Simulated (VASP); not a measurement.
Output of a VASP run:

**OSZICAR**
```
...
DAV:   8    -0.172530552959E+03    0.62196E+00   -0.27397E+00  2685   0.152E+01    0.375E+00
DAV:   9    -0.172534921927E+03   -0.43690E-02   -0.27360E+00  2623   0.126E+01    0.180E+00
DAV:  10    -0.172734214178E+03   -0.19929E+00   -0.29088E-01  4052   0.599E+00    0.702E-01
DAV:  11    -0.172793417452E+03   -0.59203E-01   -0.88613E-02  3748   0.361E+00    0.712E-01
DAV:  12    -0.172815727566E+03   -0.22310E-01   -0.10956E-02  2895   0.116E+00    0.474E-01
DAV:  13    -0.172812465643E+03    0.32619E-02   -0.99528E-04  3363   0.294E-01    0.231E-01
DAV:  14    -0.172818500048E+03   -0.60344E-02   -0.85835E-03  2695   0.985E-01    0.166E-01
DAV:  15    -0.172818888916E+03   -0.38887E-03   -0.51389E-04  2749   0.268E-01    0.105E-01
DAV:  16    -0.172818898109E+03   -0.91932E-05   -0.25691E-05  3287   0.468E-02    0.845E-02
DAV:  17    -0.172818892417E+03    0.56919E-05   -0.54205E-05  2676   0.794E-02    0.314E-02
DAV:  18    -0.172818892082E+03    0.33514E-06   -0.18198E-05  2665   0.507E-02    0.128E-02
DAV:  19    -0.172818893717E+03   -0.16352E-05   -0.25168E-06  1534   0.149E-02    0.738E-03
DAV:  20    -0.172818894914E+03   -0.11974E-05   -0.14553E-06  1453   0.115E-02    0.625E-03
DAV:  21    -0.172818896608E+03   -0.16935E-05   -0.12872E-06  1398   0.950E-03    0.245E-03
DAV:  22    -0.172818896572E+03    0.35633E-07   -0.25990E-07  1377   0.623E-03
   1 F= -.17281890E+03 E0= -.17281920E+03  d E =-.172819E+03
       N       E                     dE             d eps       ncg     rms          rms(c)
DAV:   1    -0.172821049412E+03   -0.21528E-02   -0.20539E-01  2504   0.382E+00    0.460E-01
DAV:   2    -0.172819226542E+03    0.18229E-02   -0.78533E-03  3301   0.719E-01    0.262E-01
DAV:   3    -0.172818763740E+03    0.46280E-03   -0.23726E-03  3207   0.444E-01    0.703E-02
DAV:   4    -0.172818846601E+03   -0.82861E-04   -0.41255E-04  2777   0.263E-01    0.486E-02
DAV:   5    -0.172818924751E+03   -0.78150E-04   -0.20572E-04  2819   0.193E-01    0.153E-02
DAV:   6    -0.172818949680E+03   -0.24929E-04   -0.27282E-05  2843   0.693E-02    0.601E-03
DAV:   7    -0.172818952983E+03   -0.33031E-05   -0.55236E-06  2924   0.295E-02    0.550E-03
DAV:   8    -0.172818952534E+03    0.44871E-06   -0.45743E-06  2539   0.282E-02
   2 F= -.17281895E+03 E0= -.17281924E+03  d E =-.559622E-04
       N       E                     dE             d eps       ncg     rms          rms(c)
DAV:   1    -0.172819711592E+03   -0.75861E-03   -0.45569E-02  2500   0.180E+00    0.217E-01
DAV:   2    -0.172819328194E+03    0.38340E-03   -0.17501E-03  3291   0.340E-01    0.123E-01
DAV:   3    -0.172819215495E+03    0.11270E-03   -0.53783E-04  3190   0.211E-01    0.327E-02
DAV:   4    -0.172819216968E+03   -0.14723E-05   -0.10585E-04  2755   0.135E-01    0.237E-02
DAV:   5    -0.172819233733E+03   -0.16765E-04   -0.38642E-05  2774   0.842E-02    0.813E-03
DAV:   6    -0.172819230419E+03    0.33134E-05   -0.37342E-06  2235   0.238E-02    0.428E-03
DAV:   7    -0.172819229336E+03    0.10831E-05   -0.11555E-06  1491   0.145E-02    0.288E-03
DAV:   8    -0.172819229208E+03    0.12793E-06   -0.29058E-07  1329   0.794E-03
   3 F= -.17281923E+03 E0= -.17281952E+03  d E =-.332636E-03
       N       E                     dE             d eps       ncg     rms          rms(c)
DAV:   1    -0.172819230281E+03   -0.94503E-06   -0.62364E-05  2516   0.670E-02    0.811E-03
DAV:   2    -0.172819230177E+03    0.10420E-06   -0.23369E-06  2549   0.125E-02
   4 F= -.17281923E+03 E0= -.17281953E+03  d E =-.333605E-03
```

**OUTCAR**
```
------------------------ aborting loop because EDIFF is reached ----------------------------------------
  FORCE on cell =-STRESS in cart. coord.  units (eV):
  Direction    XX          YY          ZZ          XY          YZ          ZX
  --------------------------------------------------------------------------------------
  Total        0.0085544      0.0085544      0.0614467     -0.0000000      0.0000000      0.0000000
  in kB        0.2156362      0.2156362      1.5489267     -0.0000000      0.0000000      0.0000000
  external PRESSURE =       0.6600664 kB  Pullay stress =       0.0000000 kB
  volume of cell :       63.56
      direct lattice vectors                 reciprocal lattice vectors
     4.481748563  0.000000000  0.000000000     0.223127198  0.000000000  0.000000000
    -0.000000000  4.481748563  0.000000000    -0.000000000  0.223127198  0.000000000
     0.000000000  0.000000000  3.164338681     0.000000000  0.000000000  0.316021798
 POSITION                                       TOTAL-FORCE (eV/Angst)
 -----------------------------------------------------------------------------------
      0.00000      0.00000      0.00000        -0.000000      0.000000      0.000000
      2.24087      2.24087      1.58217         0.000000      0.000000      0.000000
      1.38295      1.38295      0.00000         0.013120      0.013120      0.000000
      3.62383      0.85792      1.58217         0.013120     -0.013120      0.000000
      0.85792      3.62383      1.58217        -0.013120      0.013120      0.000000
      3.09880      3.09880      0.00000        -0.013120     -0.013120      0.000000
 -----------------------------------------------------------------------------------
    total drift:                                0.000000      0.000000      0.000000
  FREE ENERGIE OF THE ION-ELECTRON SYSTEM (eV)
  ---------------------------------------------------
  free  energy   TOTEN  =      -172.8192301769 eV

  energy  without entropy=     -172.8201169539  energy(sigma->0) =     -172.81952577

 reached required accuracy - stopping structural energy minimisation
```
(Selected blocks of OUTCAR.)

**POSCAR**
```
IrO2
1
    4.4861766340     0.0000000000     0.0000000000
   -0.0000000000     4.4861766340     0.0000000000
    0.0000000000     0.0000000000     3.1623835552
Ir O
2 4
Direct
  0.0000000000   0.0000000000   0.0000000000
  0.5000000000   0.5000000000   0.5000000000
  0.3086788686   0.3086788686   0.0000000000
  0.8086788686   0.1913211314   0.5000000000
  0.1913211314   0.8086788686   0.5000000000
  0.6913211314   0.6913211314   0.0000000000
```

Question: Write an INCAR and KPOINTS that could have produced this output.

Answer: This is not unique; one that fits is the input of the run itself, SCAN meta-GGA, plane waves, VASP's PBE PAW potentials (set 64).

**INCAR**
```
SYSTEM = IrO2
PREC = Accurate
ENCUT = 520
EDIFF = 1E-6
NELM = 100
ALGO = Normal
LREAL = .FALSE.
LASPH = .TRUE.
ISMEAR = 1
SIGMA = 0.1
METAGGA = SCAN
LMIXTAU = .TRUE.
LMAXMIX = 6
LWAVE = .FALSE.
LCHARG = .FALSE.
IBRION = 2
ISIF = 3
NSW = 60
EDIFFG = -0.02
```

File KPOINTS:
```
Automatic mesh
0
Gamma
6 6 9
0 0 0
```

POTCAR, in this order: Ir O (PBE.64 set). Program: vasp_std.

The compound is IrO2 in the rutile structure. This run relaxes it. Symmetry was kept, so distortions that lower it aren't found. The start is the result of an earlier pass.
